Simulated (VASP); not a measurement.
# Sc on the Fe site in a supercell of Fe

Aim: the formation energy and local structure of Sc on the Fe site in Fe.

Program: VASP 6.6.1. Level of theory: PBEsol, spin-polarised from a ferromagnetic start (one magnetic atom a cell); plane waves and PAW (Fe), in the first sound run; inputs show where later runs differ. Results are calculated unless marked as measured.

### Step 1. The host crystal

The structure is cubic, space group Im-3m (No. 229). Conventional cell: a = 2.870 Å, b = 2.870 Å, c = 2.870 Å, α = 90.00°, β = 90.00°, γ = 90.00°. Fe has 8 Fe at 2.49 Å nearest.

As a file:

```
Fe
1.0
    -1.43500    1.43500    1.43500
     1.43500   -1.43500    1.43500
     1.43500    1.43500   -1.43500
Fe
1
Direct
  0.00000 0.00000 0.00000
```

### Step 2. The host at zero pressure

The later steps need the crystal at this functional's own lattice; a raised cutoff keeps the stress reliable while the cell changes.

INCAR reads:

```
SYSTEM = Fe
PREC = Accurate
ENCUT = 350
EDIFF = 1E-06
NELM = 120
ISMEAR = 1
SIGMA = 0.15
LREAL = .FALSE.
ALGO = Normal
GGA = PS
NBANDS = 12
ISPIN = 2
MAGMOM = 3
LMAXMIX = 4
LORBIT = 11
LWAVE = .FALSE.
LCHARG = .FALSE.
KPAR = 8
IBRION = 2
NSW = 40
ISIF = 3
EDIFFG = -0.02
POTIM = 0.4
```

POSCAR reads:

```
Fe
1.0
   -1.4350000000      1.4350000000      1.4350000000
    1.4350000000     -1.4350000000      1.4350000000
    1.4350000000      1.4350000000     -1.4350000000
Fe
1
Direct
    0.0000000000      0.0000000000      0.0000000000
```

KPOINTS reads:

```
Automatic mesh
0
Gamma
16 16 16
0 0 0
```

PAW data sets: Fe (PBE family, release 64).

Run with:

```bash
mpirun -np 8 vasp_std
```

Output:

```text
[banner, memory and clock lines left out]
running    8 mpi-ranks, on    1 nodes
 distrk:  each k-point on    1 cores,    8 groups
 distr:  one band on    1 cores,    1 groups

 POSCAR found type information on POSCAR Fe
 POSCAR found :  1 types and       1 ions
|                                                                             |
|           W    W    AA    RRRRR   N    N  II  N    N   GGGG   !!!           |
|           W    W   A  A   R    R  NN   N  II  NN   N  G    G  !!!           |
|           W    W  A    A  R    R  N N  N  II  N N  N  G       !!!           |
|           W WW W  AAAAAA  RRRRR   N  N N  II  N  N N  G  GGG   !            |
|           WW  WW  A    A  R   R   N   NN  II  N   NN  G    G                |
|           W    W  A    A  R    R  N    N  II  N    N   GGGG   !!!           |
|                                                                             |
|     For optimal performance we recommend to set                             |
|       NCORE = 2 up to number-of-cores-per-socket                            |
|     NCORE specifies how many cores store one orbital (NPAR=cpu/NCORE).      |
|     This setting can greatly improve the performance of VASP for DFT.       |
|     The default, NCORE=1 might be grossly inefficient on modern             |
|     multi-core architectures or massively parallel machines. Do your        |
|     Unfortunately you need to use the default for GW and RPA                |
|     calculations (for HF NCORE is supported but not extensively tested      |
|     yet).                                                                   |
|                                                                             |

|                                                                             |
|               ----> ADVICE to this user running VASP <----                  |
|                                                                             |
|     You enforced a specific xc type in the INCAR file but a different       |
|     [... a line on the potential file left out ...]
|     I HOPE YOU KNOW WHAT YOU ARE DOING!                                     |
|                                                                             |

 LDA part: xc-table for (Slater+PW92), standard interpolation
 POSCAR, INCAR and KPOINTS ok, starting setup
 FFT: planning ... GRIDC
 FFT: planning ... GRID_SOFT
 FFT: planning ... GRID
 WAVECAR not read
 entering main loop
       N       E                     dE             d eps       ncg     rms          rms(c)
DAV:   1     0.135382431845E+02    0.13538E+02   -0.30293E+03  7760   0.585E+02
DAV:   2    -0.945728048238E+01   -0.22996E+02   -0.21039E+02  7272   0.109E+02
DAV:   3    -0.996253797881E+01   -0.50526E+00   -0.50319E+00  8124   0.185E+01
DAV:   4    -0.996419268583E+01   -0.16547E-02   -0.16546E-02  7712   0.956E-01
DAV:   5    -0.996420326453E+01   -0.10579E-04   -0.10578E-04  8104   0.782E-02    0.115E+01
DAV:   6    -0.897274313365E+01    0.99146E+00   -0.12386E+01  7804   0.449E+01    0.604E+00
DAV:   7    -0.888199762687E+01    0.90746E-01   -0.87433E-01  8048   0.114E+01    0.339E+00
DAV:   8    -0.887540950911E+01    0.65881E-02   -0.65088E-03  8328   0.492E-01    0.134E+00
DAV:   9    -0.886721926756E+01    0.81902E-02   -0.71485E-03  9200   0.433E-01    0.337E-01
DAV:  10    -0.886725869789E+01   -0.39430E-04   -0.11131E-03  7756   0.292E-01    0.108E-01
DAV:  11    -0.886733032179E+01   -0.71624E-04   -0.92608E-05  7944   0.101E-01    0.373E-02
DAV:  12    -0.886733098880E+01   -0.66701E-06   -0.27069E-06  5412   0.181E-02
   1 F= -.88673310E+01 E0= -.88676341E+01  d E =-.886733E+01  mag=     2.2781
 curvature:   0.00 expect dE= 0.000E+00 dE for cont linesearch  0.000E+00
 trial: gam= 0.00000 g(F)=  0.106E-62 g(S)=  0.157E+00 ort = 0.000E+00 (trialstep = 0.100E+01)
 search vector abs. value=  0.157E+00
 bond charge predicted
       N       E                     dE             d eps       ncg     rms          rms(c)
DAV:   1    -0.103178403225E+02   -0.14505E+01   -0.25272E+01  7880   0.706E+01    0.119E+01
DAV:   2    -0.897521562438E+01    0.13426E+01   -0.87349E+00  7808   0.392E+01    0.834E+00
DAV:   3    -0.892989647841E+01    0.45319E-01   -0.26200E-01  8012   0.683E+00    0.383E+00
DAV:   4    -0.891534119006E+01    0.14555E-01   -0.48965E-03  7788   0.655E-01    0.778E-01
DAV:   5    -0.890376697061E+01    0.11574E-01   -0.15910E-02  8096   0.815E-01    0.143E-01
DAV:   6    -0.890383098885E+01   -0.64018E-04   -0.69408E-04  8116   0.286E-01    0.701E-02
DAV:   7    -0.890382385546E+01    0.71334E-05   -0.24398E-05  7384   0.581E-02    0.327E-02
DAV:   8    -0.890382784640E+01   -0.39909E-05   -0.54895E-06  7680   0.287E-02    0.897E-03
DAV:   9    -0.890382728751E+01    0.55889E-06   -0.40945E-07  4264   0.627E-03
   2 F= -.89038273E+01 E0= -.89034881E+01  d E =-.364963E-01  mag=     2.0205
[...]
3 F= -.89207162E+01 E0= -.89205486E+01  d E =-.533852E-01  mag=     2.1043
 curvature:  -0.30 expect dE=-0.340E-04 dE for cont linesearch -0.340E-04
 ZBRENT: interpolating
 opt :   0.6671  next Energy=    -8.920746 (dE=-0.534E-01)
 bond charge predicted
       N       E                     dE             d eps       ncg     rms          rms(c)
DAV:   1    -0.892103987363E+01   -0.32354E-03   -0.51744E-03  7796   0.107E+00    0.165E-01
DAV:   2    -0.892077682499E+01    0.26305E-03   -0.24280E-03  7852   0.598E-01    0.137E-01
DAV:   3    -0.892075670850E+01    0.20116E-04   -0.11548E-04  8032   0.140E-01    0.534E-02
DAV:   4    -0.892075430414E+01    0.24044E-05   -0.14835E-06  6724   0.162E-02    0.112E-02
DAV:   5    -0.892075263773E+01    0.16664E-05   -0.30385E-06  7444   0.135E-02    0.179E-03
DAV:   6    -0.892075244277E+01    0.19497E-06   -0.57105E-08  3568   0.201E-03
   4 F= -.89207524E+01 E0= -.89205897E+01  d E =-.534215E-01  mag=     2.1008
 curvature:  -0.26 expect dE=-0.605E-06 dE for cont linesearch -0.605E-06
 trial: gam=-0.00384 g(F)=  0.194E-64 g(S)=  0.233E-05 ort = 0.605E-03 (trialstep = 0.933E+00)
 search vector abs. value=  0.135E-09
 reached required accuracy - stopping structural energy minimisation
```

It took 5.2 s on 8 MPI ranks of Intel Xeon Platinum 8488C (Sapphire Rapids), shared host; peak memory 1.1 GiB; 37 s of CPU time.

The logs omit lines about the potential files and the build; timing stands in the text.

OUTCAR, selected parts (step 2):

```text
ion  position               nearest neighbor table
   1  0.000  0.000  0.000-

  LATTYP: Found a body centered cubic cell.
 ALAT       =     2.8700000000

 Subroutine GETGRP returns: Found 48 space group operations
 (whereof 48 operations were pure point group operations)

The static configuration has the point symmetry O_h .

 Found    145 irreducible k-points:

   k-points           NKPTS =    145   k-points in BZ     NKDIM =    145   number of bands    NBANDS=     12

   dimension x,y,z NGX =    16 NGY =   16 NGZ =   16
   dimension x,y,z NGXF=    32 NGYF=   32 NGZF=   32

   ENCUT  =  350.0 eV  25.72 Ry    5.07 a.u.   3.79  3.79  3.79*2*pi/ulx,y,z

   NELECT =       8.0000    total number of electrons

 k-points in reciprocal lattice and weights: Automatic mesh
   0.00000000  0.00000000  0.00000000       0.000
   0.06250000  0.00000000  0.00000000       0.003
   0.12500000  0.00000000  0.00000000       0.003
   0.18750000  0.00000000  0.00000000       0.003
   0.25000000  0.00000000  0.00000000       0.003
   0.31250000  0.00000000  0.00000000       0.003
   0.37500000  0.00000000  0.00000000       0.003
   0.43750000  0.00000000  0.00000000       0.003
   0.50000000  0.00000000  0.00000000       0.001
[...]
0.50000000  0.50000000  0.43750000       0.003
   0.50000000  0.50000000  0.50000000       0.000

 average (electrostatic) potential at core
       1 -42.7107

 E-fermi :   6.2423

 spin component 1
 k-point     1 :       0.0000    0.0000    0.0000
  band No.  band energies     occupation
    ...
      2       3.8026      1.00000
      3       3.8026      1.00000
      4       3.8026      1.00000
      5       5.1988      1.00000
      6       5.1988      1.00000
      7      31.6436      0.00000
      8      31.6436      0.00000
      9      31.6436      0.00000
     10      37.1010      0.00000
     11      37.1010      0.00000
    ...

 k-point     2 :       0.0625    0.0000    0.0000
  band No.  band energies     occupation
    ...
      2       3.7540      1.00000
      3       3.7985      1.00000
      4       3.8970      1.00000
      5       5.1496      1.00000
      6       5.2027      1.00000
      7      30.6169      0.00000
      8      31.4185      0.00000
      9      31.5521      0.00000
     10      36.5075      0.00000
     11      37.5233      0.00000
    ...

 k-point     3 :       0.1250    0.0000    0.0000
  band No.  band energies     occupation
    ...
      2       3.6172      1.00000
      3       3.7690      1.00000
      4       4.1715      1.00000
      5       5.0433      1.00000
      6       5.2156      1.00000
      7      28.3108      0.00000
      8      30.6055      0.00000
      9      31.3286      0.00000
     10      35.3797      0.00000
     11      36.1718      0.00000
    ...

 k-point     4 :       0.1875    0.0000    0.0000
  band No.  band energies     occupation
    ...
      2       3.4174      1.00000
      3       3.6920      1.00000
      4       4.5994      1.00000
      5       4.9757      1.00000
      6       5.2403      1.00000
      7      25.4995      0.00000
      8      29.3076      0.00000
      9      31.0668      0.00000
     10      33.2508      0.00000
     11      35.2420      0.00000
    ...

 k-point     5 :       0.2500    0.0000    0.0000
  band No.  band energies     occupation
    ...
      2       3.1879      1.00000
      3       3.6508      1.00000
      4       5.0040      1.00000
      5       5.1332      1.00000
      6       5.2765      1.00000
      7      22.5423      0.00000
      8      27.9153      0.00000
      9      30.8273      0.00000
     10      31.3073      0.00000
     11      34.6936      0.00000
    ...

 k-point     6 :       0.3125    0.0000    0.0000
  band No.  band energies     occupation
    ...
      2       2.9651      1.00000
      3       3.9274      1.00000
      4       5.1074      1.00000
      5       5.3215      1.00000
      6       5.7049      1.00000
      7      19.6493      0.00000
      8      26.6812      0.00000
      9      29.6296      0.00000
     10      30.6378      0.00000
     11      34.4590      0.00000
    ...

  Total       -0.0044837     -0.0044837     -0.0044837      0.0000000      0.0000000     -0.0000000
  in kB       -0.6658858     -0.6658858     -0.6658858      0.0000000      0.0000000     -0.0000000
  external PRESSURE =      -0.6658858 kB  Pullay stress =       0.0000000 kB

  energy-cutoff  :      350.00
  volume of cell :       10.79
      direct lattice vectors                 reciprocal lattice vectors
    -1.391969978  1.391969978  1.391969978     0.000000000  0.359203149  0.359203149
     1.391969978 -1.391969978  1.391969978     0.359203149  0.000000000  0.359203149
     1.391969978  1.391969978 -1.391969978     0.359203149  0.359203149  0.000000000

 POSITION                                       TOTAL-FORCE (eV/Angst)
 -----------------------------------------------------------------------------------
      0.00000      0.00000      0.00000        -0.000000      0.000000     -0.000000
 -----------------------------------------------------------------------------------
    total drift:                                0.000000      0.000000     -0.000000

  FREE ENERGIE OF THE ION-ELECTRON SYSTEM (eV)
  ---------------------------------------------------
  free  energy   TOTEN  =        -8.9207524428 eV

  energy  without entropy=       -8.9202640649  energy(sigma->0) =       -8.92058965

 reached required accuracy - stopping structural energy minimisation

 total charge
# of ion       s       p       d       tot
------------------------------------------
    1        0.513   0.592   6.278   7.383

 magnetization (x)
# of ion       s       p       d       tot
------------------------------------------
    1       -0.013  -0.047   2.139   2.080

[... 6 further parts left out ...]
```

CONTCAR:

```
Fe
   1.00000000000000
    -1.3919699782066437    1.3919699782066437    1.3919699782066437
     1.3919699782066437   -1.3919699782066437    1.3919699782066437
     1.3919699782066437    1.3919699782066437   -1.3919699782066437
  Fe
     1
Direct
     0.0000000000000000    0.0000000000000000    0.0000000000000000
```

The cell holds one magnetic atom, so no antiferromagnetic order fits into it. LASPH is off, so gradient terms of the non-spherical density inside the spheres are left out; for open d or f shells this can shift gaps and moments. The PAW data sets were made with PBE, which is usual practice but a small mismatch for other functionals. After so large a change of volume the plane waves of the start cell no longer fit, so the final stress carries a basis-set error. The run keeps the 48 symmetry operations of its start, so it cannot find a distortion of lower symmetry.

Step by step:

| step | energy less that of the first step (eV) | largest force (eV/Å) | pressure (GPa) | volume (Å³) |
| --- | --- | --- | --- | --- |
| 1 | 0.0000 | 0.0000 | -15.79 | 11.82 |
| 2 | -0.0365 | 0.0000 | 11.61 | 10.30 |
| 3 | -0.0534 | 0.0000 | -0.46 | 10.81 |
| 4 | -0.0534 | 0.0000 | -0.07 | 10.79 |

| conventional cell, symmetrised | before | after | change |
| --- | --- | --- | --- |
| a (Å) | 2.870 | 2.784 | -3.0 % |
| b (Å) | 2.870 | 2.784 | -3.0 % |
| c (Å) | 2.870 | 2.784 | -3.0 % |
| volume (Å³/atom) | 11.82 | 10.79 | -8.7 % |

Final coordinates:

```xyz
1
Lattice="-1.3920 1.3920 1.3920 1.3920 -1.3920 1.3920 1.3920 1.3920 -1.3920" Properties=species:S:1:pos:R:3 pbc="T T T"
Fe    0.0000    0.0000    0.0000
```

This step gave:

* electronic cycles: 36
* electrons: 8
* free energy (TOTEN): -8.921 eV
* energy at zero smearing: -8.921 eV
* Fermi energy: 6.242 eV
* moment of the cell, from the last line of the log: 2.101 μB
* metallic: yes

Spin moment in the PAW sphere by atom:

| atom | spin moment in the PAW sphere (μB) |
| --- | --- |
| Fe1 | 2.08 |

The run ended after 4 ionic steps, 0.053 eV below its first step, once forces and stress met EDIFFG = -0.02.

(Part 1 of 4 ends here.)

[Lines on the potential files, build, host, timing and source positions are cut from VASP's logs without a mark.]

[Logs are printed without paths, hosts, clocks, repeated set-up lines and the standing remarks that a program may print on its own settings, such as how far it seeks lower states.]

[Hosts, paths, dates, database ids (printed as entryN), source tags and the programs' standing remarks are cut or masked in the printed files.]

[Runs that stopped without an error message from VASP are left out.]

[In band tables of VASP the shares of atoms and orbitals are scaled to a sum of 1 inside the atoms' spheres.]
